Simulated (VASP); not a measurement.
# CuRe: structure and properties in VASP, part 2 of 5

Wanted: the relaxed cell of CuRe and its properties. The cell is invented: it takes the structure of a Materials Project entry for PtAu (space group 166 there), with all of its atoms replaced by other elements, volume scaled by an estimate. It may not be a known or stable phase.

VASP 6.6.1, plane waves and PAW; the level of theory is named at each step.

Still holding for the runs below: The k-mesh is coarse for a metal.

So far. Step 2 (Relaxing cell and atoms (AM05)): It ends with forces that vanish by symmetry and a pressure of -0.02 GPa. The relaxed cell has a = 2.631, c = 13.129 Å (conventional setting).

### 3. Second relaxation

Level of this step: AM05; plane waves and PAW (Re, Cu); invented cell (VASP).

A relaxation keeps the plane waves of the cell it began with, so it is repeated from the new cell, on a basis made for it.

Input file INCAR:

```
SYSTEM = CuRe
PREC = Accurate
ENCUT = 400
EDIFF = 1E-06
NELM = 100
ISMEAR = 1
SIGMA = 0.2
LREAL = .FALSE.
ALGO = Normal
GGA = AM
LORBIT = 11
LWAVE = .FALSE.
LCHARG = .FALSE.
IBRION = 2
NSW = 60
ISIF = 3
EDIFFG = -0.01
```

Input file POSCAR:

```
CuRe
1.0
    1.3155152957      0.7595134126      4.3761977691
   -1.3155152957      0.7595134126      4.3761977691
    0.0000000000     -1.5190268251      4.3761977691
Re Cu
1 1
Direct
    0.5000000000      0.5000000000      0.5000000000
    0.0000000000      0.0000000000      0.0000000000
```

Input file KPOINTS:

```
Automatic mesh
0
Gamma
8 8 8
0 0 0
```

PAW data sets: Re and Cu (PBE family, release 64).

Launch:

```console
> mpirun -np 1 vasp_std
```

What it wrote:

```text
[banner, memory and clock lines left out]
running    1 mpi-ranks, on    1 nodes
 distrk:  each k-point on    1 cores,    1 groups
 distr:  one band on    1 cores,    1 groups

 POSCAR found type information on POSCAR ReCu
 POSCAR found :  2 types and       2 ions
 [... a notice as in an earlier step ...]

 LDA part: xc-table for (Slater+PW92), standard interpolation
 POSCAR, INCAR and KPOINTS ok, starting setup
 FFT: planning ... GRIDC
 FFT: planning ... GRID_SOFT
 FFT: planning ... GRID
 WAVECAR not read
 entering main loop
       N       E                     dE             d eps       ncg     rms          rms(c)
DAV:   1     0.588509788177E+02    0.58851E+02   -0.78488E+03  2582   0.179E+03
DAV:   2    -0.166104043691E+02   -0.75461E+02   -0.68634E+02  2602   0.322E+02
DAV:   3    -0.190174307328E+02   -0.24070E+01   -0.23242E+01  2456   0.607E+01
DAV:   4    -0.190970070817E+02   -0.79576E-01   -0.77701E-01  2631   0.105E+01
DAV:   5    -0.190979131762E+02   -0.90609E-03   -0.90577E-03  2270   0.860E-01    0.319E+01
DAV:   6    -0.217905025093E+02   -0.26926E+01   -0.42879E+01  2533   0.297E+02    0.207E+01
DAV:   7    -0.166519175210E+02    0.51386E+01   -0.14432E+01  2525   0.134E+02    0.700E+00
DAV:   8    -0.167197540804E+02   -0.67837E-01   -0.16470E+00  3167   0.485E+01    0.296E+00
DAV:   9    -0.165868127044E+02    0.13294E+00   -0.63149E-01  2832   0.401E+01    0.843E-01
DAV:  10    -0.165788199646E+02    0.79927E-02   -0.52784E-02  2938   0.855E+00    0.221E-01
DAV:  11    -0.165786840496E+02    0.13592E-03   -0.24259E-03  2578   0.568E-01    0.578E-02
DAV:  12    -0.165786614360E+02    0.22614E-04   -0.28808E-04  2883   0.695E-01    0.430E-02
DAV:  13    -0.165786363848E+02    0.25051E-04   -0.58237E-05  2955   0.393E-01    0.859E-03
DAV:  14    -0.165786344587E+02    0.19261E-05   -0.40167E-06  1419   0.106E-01    0.506E-03
DAV:  15    -0.165786347236E+02   -0.26495E-06   -0.52377E-06  2002   0.413E-02
   1 F= -.16578635E+02 E0= -.16577543E+02  d E =-.165786E+02
 curvature:   0.00 expect dE= 0.000E+00 dE for cont linesearch  0.000E+00
 trial: gam= 0.00000 g(F)=  0.110E-59 g(S)=  0.440E-04 ort = 0.000E+00 (trialstep = 0.100E+01)
 search vector abs. value=  0.440E-04
 bond charge predicted
       N       E                     dE             d eps       ncg     rms          rms(c)
DAV:   1    -0.165792263895E+02   -0.59193E-03   -0.12618E-02  2116   0.520E+00    0.293E-01
DAV:   2    -0.165795435186E+02   -0.31713E-03   -0.82333E-03  2763   0.448E+00    0.240E-01
DAV:   3    -0.165786286287E+02    0.91489E-03   -0.31335E-03  2771   0.299E+00    0.551E-02
DAV:   4    -0.165786051051E+02    0.23524E-04   -0.82219E-05  2916   0.202E-01    0.210E-02
DAV:   5    -0.165785980904E+02    0.70147E-05   -0.68381E-06  1887   0.174E-01    0.426E-03
DAV:   6    -0.165785981625E+02   -0.72122E-07   -0.31546E-06  1383   0.364E-02
   2 F= -.16578598E+02 E0= -.16577516E+02  d E =0.365611E-04
 trial-energy change:    0.000037  1 .order    0.000031   -0.000044    0.000105
 step:   0.2505(harm=  0.2946)  dis= 0.00000  next Energy=   -16.578640 (dE=-0.542E-05)
 bond charge predicted
       N       E                     dE             d eps       ncg     rms          rms(c)
DAV:   1    -0.165789946755E+02   -0.39659E-03   -0.71309E-03  2116   0.390E+00    0.221E-01
DAV:   2    -0.165791620364E+02   -0.16736E-03   -0.45554E-03  2742   0.335E+00    0.181E-01
DAV:   3    -0.165786566598E+02    0.50538E-03   -0.17694E-03  2768   0.224E+00    0.436E-02
DAV:   4    -0.165786416798E+02    0.14980E-04   -0.48314E-05  2964   0.169E-01    0.151E-02
DAV:   5    -0.165786379942E+02    0.36856E-05   -0.25762E-06  1197   0.125E-01    0.392E-03
DAV:   6    -0.165786382135E+02   -0.21930E-06   -0.25014E-06  1346   0.249E-02
   3 F= -.16578638E+02 E0= -.16577549E+02  d E =-.348983E-05
 curvature:  -0.15 expect dE=-0.103E-05 dE for cont linesearch -0.895E-07
 trial: gam= 0.00000 g(F)=  0.601E-59 g(S)=  0.700E-05 ort =-0.518E-05 (trialstep = 0.850E+00)
 search vector abs. value=  0.700E-05
 reached required accuracy - stopping structural energy minimisation
```

It took 52 s on 1 MPI rank of AMD EPYC 9R14 (Zen 4), shared host; peak memory 0.15 GiB.

OUTCAR, selected parts (step 3):

```text
  LATTYP: Found a trigonal (rhomboedric) cell.
 ALAT       =     4.6323372105
 COS(alpha) =     0.8387047000

The static configuration has the point symmetry D_3d.

 Found     65 irreducible k-points:

   dimension x,y,z NGX =    30 NGY =   30 NGZ =   30
   dimension x,y,z NGXF=    60 NGYF=   60 NGZF=   60

   ENCUT  =  400.0 eV  29.40 Ry    5.42 a.u.   7.55  7.55  7.55*2*pi/ulx,y,z

   NELECT =      18.0000    total number of electrons

 E-fermi :   8.0673

 k-point     1 :       0.0000    0.0000    0.0000
  band No.  band energies     occupation
    ...
      6       4.9318      2.00000
      7       4.9318      2.00000
      8       6.8173      2.00000
      9       6.8173      2.00000
     10       7.1617      2.00000
     11      10.3794     -0.00000
     12      10.3794     -0.00000
     13      14.8171      0.00000

 k-point     2 :       0.1250    0.0000    0.0000
  band No.  band energies     occupation
    ...
      6       4.8327      2.00000
      7       5.0114      2.00000
      8       6.0342      2.00000
      9       6.6173      2.00000
     10       7.4020      2.00003
     11      10.0999     -0.00000
     12      11.3673     -0.00000
     13      14.9575      0.00000

  Total        0.0032032      0.0032032      0.0164254     -0.0000000      0.0000000      0.0000000
  in kB        0.1956931      0.1956932      1.0034795     -0.0000000      0.0000000      0.0000000
  external PRESSURE =       0.4649553 kB  Pullay stress =       0.0000000 kB

  energy-cutoff  :      400.00
  volume of cell :       26.23
      direct lattice vectors                 reciprocal lattice vectors
     1.315275286  0.759374843  4.376163217     0.380148555  0.219478783  0.076170224
    -1.315275286  0.759374843  4.376163217    -0.380148555  0.219478783  0.076170224
     0.000000000 -1.518749686  4.376163217     0.000000000 -0.438957567  0.076170224

 POSITION                                       TOTAL-FORCE (eV/Angst)
 -----------------------------------------------------------------------------------
      0.00000      0.00000      6.56424         0.000000     -0.000000      0.000000
      0.00000     -0.00000      0.00000        -0.000000      0.000000     -0.000000
 -----------------------------------------------------------------------------------
    total drift:                                0.000000      0.000000      0.000000

  FREE ENERGIE OF THE ION-ELECTRON SYSTEM (eV)
  ---------------------------------------------------
  free  energy   TOTEN  =       -16.5786382135 eV

  energy  without entropy=      -16.5753702881  energy(sigma->0) =      -16.57754891

 total charge
# of ion       s       p       d       tot
------------------------------------------
    1        0.649   0.635   4.873   6.158
    2        0.457   0.482   9.120  10.059
--------------------------------------------------
tot          1.106   1.117  13.993  16.216

[... 3 parts as in an earlier step ...]

[... 7 further parts left out ...]
```

Little changed from the start: no atom moved by 0.005 Å and no cell edge by 0.1 %.

This step gave:

```
Fermi energy                    : 8.067 eV
pressure                        : 0.04650 GPa
SCF cycles over all ionic steps : 27
```

It ends with forces that vanish by symmetry and a pressure of 0.05 GPa. The volume moved by only 0.04 %, so the volume is settled.

### 4. Density, ELF and potential (AM05)

The relaxed cell gets a fresh self-consistent run, on a basis set for its own volume, to fix the density and to check the remaining stress.

Edit INCAR of step 3 so:

```diff
@@ -12,6 +12,5 @@
 LWAVE = .FALSE.
-LCHARG = .FALSE.
-IBRION = 2
-NSW = 60
-ISIF = 3
-EDIFFG = -0.01
+LCHARG = .TRUE.
+ISIF = 2
+LELF = .TRUE.
+LVHAR = .TRUE.
```

Input file POSCAR:

```
CuRe
1.0
    1.3152752862      0.7593748429      4.3761632173
   -1.3152752862      0.7593748429      4.3761632173
    0.0000000000     -1.5187496857      4.3761632173
Re Cu
1 1
Direct
    0.5000000000      0.5000000000      0.5000000000
    0.0000000000      0.0000000000      0.0000000000
```

KPOINTS is that of step 3.

Launch:

```console
> mpirun -np 1 vasp_std
```

What it wrote:

```text
[... set-up lines as in an earlier step ...]
 entering main loop
       N       E                     dE             d eps       ncg     rms          rms(c)
DAV:   1     0.583192443562E+02    0.58319E+02   -0.79142E+03  2582   0.179E+03
DAV:   2    -0.167235374095E+02   -0.75043E+02   -0.68679E+02  2625   0.321E+02
DAV:   3    -0.190413657538E+02   -0.23178E+01   -0.22340E+01  2497   0.590E+01
DAV:   4    -0.190974566642E+02   -0.56091E-01   -0.55272E-01  2601   0.835E+00
DAV:   5    -0.190980888855E+02   -0.63222E-03   -0.63188E-03  2323   0.833E-01    0.319E+01
DAV:   6    -0.217869106230E+02   -0.26888E+01   -0.42873E+01  2530   0.297E+02    0.207E+01
DAV:   7    -0.166521142450E+02    0.51348E+01   -0.14450E+01  2515   0.134E+02    0.700E+00
DAV:   8    -0.167188904345E+02   -0.66776E-01   -0.16400E+00  3164   0.485E+01    0.295E+00
DAV:   9    -0.165868522195E+02    0.13204E+00   -0.63099E-01  2837   0.401E+01    0.845E-01
DAV:  10    -0.165788038415E+02    0.80484E-02   -0.52731E-02  2936   0.861E+00    0.222E-01
DAV:  11    -0.165786650672E+02    0.13877E-03   -0.24370E-03  2565   0.562E-01    0.574E-02
DAV:  12    -0.165786435124E+02    0.21555E-04   -0.26981E-04  2874   0.660E-01    0.436E-02
DAV:  13    -0.165786182721E+02    0.25240E-04   -0.56974E-05  2929   0.390E-01    0.896E-03
DAV:  14    -0.165786162656E+02    0.20065E-05   -0.52639E-06  1663   0.111E-01    0.459E-03
DAV:  15    -0.165786164496E+02   -0.18401E-06   -0.44415E-06  1824   0.387E-02
   1 F= -.16578616E+02 E0= -.16577527E+02  d E =-.326796E-02
```

The job ended after 31 s (1 MPI rank; peak memory 0.15 GiB).

OUTCAR, selected parts (step 4):

```text
  LATTYP: Found a trigonal (rhomboedric) cell.
 ALAT       =     4.6322136970
 COS(alpha) =     0.8387549512

The static configuration has the point symmetry D_3d.

 Found     65 irreducible k-points:

   NELECT =      18.0000    total number of electrons

 E-fermi :   8.0674

 k-point     1 :       0.0000    0.0000    0.0000
  band No.  band energies     occupation
    ...
      6       4.9318      2.00000
      7       4.9318      2.00000
      8       6.8176      2.00000
      9       6.8176      2.00000
     10       7.1617      2.00000
     11      10.3796     -0.00000
     12      10.3796     -0.00000
     13      14.8171      0.00000

 k-point     2 :       0.1250    0.0000    0.0000
  band No.  band energies     occupation
    ...
      6       4.8327      2.00000
      7       5.0115      2.00000
      8       6.0344      2.00000
      9       6.6174      2.00000
     10       7.4023      2.00003
     11      10.1001     -0.00000
     12      11.3675     -0.00000
     13      14.9576      0.00000

  Total       -0.0057529     -0.0057529      0.0083403      0.0000000      0.0000000      0.0000000
  in kB       -0.3514627     -0.3514630      0.5095354      0.0000000      0.0000000      0.0000000
  external PRESSURE =      -0.0644635 kB  Pullay stress =       0.0000000 kB

 POSITION                                       TOTAL-FORCE (eV/Angst)
 -----------------------------------------------------------------------------------
      0.00000      0.00000      6.56424        -0.000000      0.000000      0.000000
      0.00000      0.00000      0.00000         0.000000     -0.000000     -0.000000
 -----------------------------------------------------------------------------------
    total drift:                                0.000000      0.000000      0.000000

  FREE ENERGIE OF THE ION-ELECTRON SYSTEM (eV)
  ---------------------------------------------------
  free  energy   TOTEN  =       -16.5786164496 eV

  energy  without entropy=      -16.5753484932  energy(sigma->0) =      -16.57752713

 total charge
# of ion       s       p       d       tot
------------------------------------------
    1        0.649   0.635   4.873   6.157
    2        0.457   0.482   9.120  10.059
--------------------------------------------------
tot          1.106   1.117  13.993  16.216

[... 6 parts as in an earlier step ...]

[... 6 further parts left out ...]
```

Numbers from this step:

* SCF cycles: 15
* pressure: -0.006446 GPa

Valence electrons inside each PAW sphere by angular momentum. Sphere charges, by row:

| atom | s (e) | p (e) | d (e) | tot (e) |
| --- | --- | --- | --- | --- |
| Re1 | 0.649 | 0.635 | 4.873 | 6.157 |
| Cu2 | 0.457 | 0.482 | 9.12 | 10.06 |

ELF in the ac plane of the conventional cell at fractional y = 0.000, with atoms of Re and Cu within 0.2 Å of it. It is the smooth field of the valence electrons, not physical close to the nuclei.

Ten even steps from '_' (0.01) to '@' (0.48), each cell a mean:
```
____..::--======++======--::..__
======++++++**********++++++====
%%%%%%####**++======++**####%%%%
@@@@%%%%##**++======++**##%%%%@@
@@@@%%####**++======++**####%%@@
######**********************####
==++++++++++++++++++++++++++++++
======----====------====----====
****++========------========++**
######******++++++++++******####
====--====++**##%%##**++====--==
--______::++##%%@@%%##++::______
..____..::++##%%@@%%##++::..____
**++++++++****######****++++++++
######**++++++======++++++**####
++++++========------========++++
======----==============----====
++++++++++++**********++++++++++
%%%%##******++++++++++******##%%
@@@@%%%%##**++======++**##%%%%@@
@@@@%%####**++======++**####%%@@
##########**++++++++++**########
::----====++++++**++++++====----
______..::==--======--==::..____
```
Columns run along a (2.6 Å), rows up along c (13.1 Å), edges of the conventional cell, whose origin can differ from the input's. Atoms in or near the plane, at fractional coordinates: Re at (0.00, 0.50), Cu at (0.00, 0.00).

Valence density in the ac plane of the conventional cell at fractional y = 0.000, with atoms of Re and Cu within 0.2 Å of it. It is the smooth field of the valence electrons, not physical close to the nuclei.

Ten steps, logarithmic in the rise over the least value, from '0' (0 e/Å³) to '9' (14 e/Å³), each cell a mean:
```
9886421000124688
3322111000111223
1111122222221111
2222233333332222
1122223333322221
0001111121111100
0000011121110000
0001122333221100
0001122232221100
1111111111111111
3332221111122233
4444332222233444
4443332222233344
3322211111112223
1111111111111111
0001122333221100
0000112232211000
0000011111110000
1111112222211111
2222233333332222
2222223333322222
1111111111111111
5543211000112345
9987521101125789
```
Columns run along a (2.6 Å), rows up along c (13.1 Å), edges of the conventional cell, whose origin can differ from the input's. Atoms in or near the plane, at fractional coordinates: Re at (0.00, 0.50), Cu at (0.00, 0.00).

Electrostatic potential energy in the ac plane of the conventional cell at fractional y = 0.000, with atoms of Re and Cu within 0.2 Å of it. With pseudopotentials it is smooth inside the atoms' cores, unlike the true potential.

Values in eV, 24 rows by 16 columns, each cell a mean:
```
-35 -35 -34 -31 -22 -11  -2   0   1   0  -2 -11 -22 -31 -34 -35
-13 -12  -9  -6  -3  -1   0   0   0   0   0  -1  -3  -6  -9 -12
  0   0  -1  -2  -4  -6  -8  -9  -9  -9  -8  -6  -4  -2  -1   0
 -1  -2  -4  -7 -10 -14 -16 -18 -18 -18 -16 -14 -10  -7  -4  -2
 -1  -1  -3  -5  -9 -12 -14 -16 -17 -16 -14 -12  -9  -5  -3  -1
  2   2   1   0  -2  -3  -5  -6  -6  -6  -5  -3  -2   0   1   2
  2   2   2   1   0  -1  -2  -4  -4  -4  -2  -1   0   1   2   2
  2   2   1   0  -2  -8 -14 -18 -19 -18 -14  -8  -2   0   1   2
  1   1   1   0  -1  -5 -10 -14 -15 -14 -10  -5  -1   0   1   1
 -3  -3  -3  -2  -1  -1   0   0  -1   0   0  -1  -1  -2  -3  -3
-21 -20 -18 -16 -12  -8  -4  -2  -1  -2  -4  -8 -12 -16 -18 -20
-34 -34 -31 -27 -22 -16 -11  -6  -5  -6 -11 -16 -22 -27 -31 -34
-32 -31 -29 -25 -20 -15  -9  -5  -4  -5  -9 -15 -20 -25 -29 -31
-15 -14 -13 -11  -8  -5  -2  -1   0  -1  -2  -5  -8 -11 -13 -14
 -1  -1  -1  -1  -1  -1  -2  -3  -3  -3  -2  -1  -1  -1  -1  -1
  2   1   1   0  -2  -8 -14 -18 -19 -18 -14  -8  -2   0   1   1
  2   2   1   1  -1  -5 -10 -14 -15 -14 -10  -5  -1   1   1   2
  2   2   2   1   1   0  -1  -2  -2  -2  -1   0   1   1   2   2
  1   1   0  -2  -4  -6  -8  -9  -9  -9  -8  -6  -4  -2   0   1
 -1  -2  -4  -7 -10 -14 -16 -18 -18 -18 -16 -14 -10  -7  -4  -2
 -1  -1  -3  -5  -9 -12 -14 -16 -17 -16 -14 -12  -9  -5  -3  -1
  0   0  -1  -1  -2  -3  -4  -5  -5  -5  -4  -3  -2  -1  -1   0
-23 -22 -19 -13  -7  -2   0   0   1   0   0  -2  -7 -13 -19 -22
-36 -36 -36 -35 -27 -15  -3   0   0   0  -3 -15 -27 -35 -36 -36
```
Columns run along a (2.6 Å; values clipped at the 3rd and 97th percentile), rows up along c (13.1 Å), edges of the conventional cell, whose origin can differ from the input's. Atoms in or near the plane, at fractional coordinates: Re at (0.00, 0.50), Cu at (0.00, 0.00).

In this run the pressure is -0.01 GPa, small enough to go on.

[end of part 2 of 5]

[Lines on the potential files, build, host, timing and source positions are cut from VASP's logs without a mark.]

[Logs are printed without paths, hosts, clocks, repeated set-up lines and the standing remarks that a program may print on its own settings, such as how far it seeks lower states.]

[Hosts, paths, dates, database ids (printed as entryN), source tags and the programs' standing remarks are cut or masked in the printed files.]

[A measured line is paired with the nearest computed mode of its activity, which favours agreement.]

[In band tables of VASP the shares of atoms and orbitals are scaled to a sum of 1 inside the atoms' spheres.]
